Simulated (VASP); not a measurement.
Here is the system:

```xyz
2
Lattice="0.0000 2.4807 2.4807 2.4807 0.0000 2.4807 2.4807 2.4807 0.0000" Properties=species:S:1:pos:R:3 pbc="T T T"
Li     0.0000     0.0000     0.0000
Cl     2.4807     2.4807     2.4807
```

Level of theory: LDA (Ceperley-Alder, Perdew-Zunger), VASP's LDA PAW potentials (set 64) (plane waves; VASP). Numerical set-up: 520 eV cut-off, 12×12×12 Γ-centred mesh, Gaussian smearing of 0.010 eV, potentials Li_sv Cl.

Task: Give the direction-averaged independent-particle dielectric function (no local fields, no excitons; fine structure carries the noise of the k-mesh).

Result: 
```tsv
ħω (eV)	ε₁	ε₂
0.00	3.54	0.00
0.30	3.55	0.00
0.60	3.56	0.00
0.90	3.57	0.00
1.20	3.58	0.00
1.60	3.62	0.00
1.90	3.65	0.00
2.20	3.68	0.00
2.50	3.73	0.00
2.90	3.80	0.00
3.20	3.86	0.00
3.50	3.94	0.00
3.80	4.02	0.00
4.20	4.16	0.00
4.50	4.29	0.00
4.80	4.43	0.00
5.10	4.61	0.00
5.40	4.83	0.00
5.80	5.22	0.00
6.10	5.62	0.00
6.40	6.22	0.00
6.70	7.18	0.01
7.10	8.37	1.75
7.40	7.42	4.60
7.70	6.54	3.08
8.00	5.49	8.25
8.40	5.57	2.84
8.70	5.73	11.00
9.00	4.27	6.05
9.30	3.62	8.68
9.60	4.33	5.66
10.00	1.40	10.87
10.30	-0.70	7.80
10.60	0.25	4.37
10.90	-0.77	6.04
11.30	-1.50	5.81
11.60	-1.40	3.29
11.90	-1.15	4.31
12.20	-2.07	4.48
12.60	-2.16	2.95
```
Above the gap, the sharp swings of ε₂ from row to row come mostly from the 12×12×12 mesh, which is too coarse to give a smooth spectrum, so single maxima shouldn't be read as peaks of the crystal. ε₁(0) averages 3.54, so the electronic refractive index below the gap tends to √3.54 = 1.88.

The compound is LiCl in the rock salt structure. It was relaxed first, which changed the volume by -10 %.
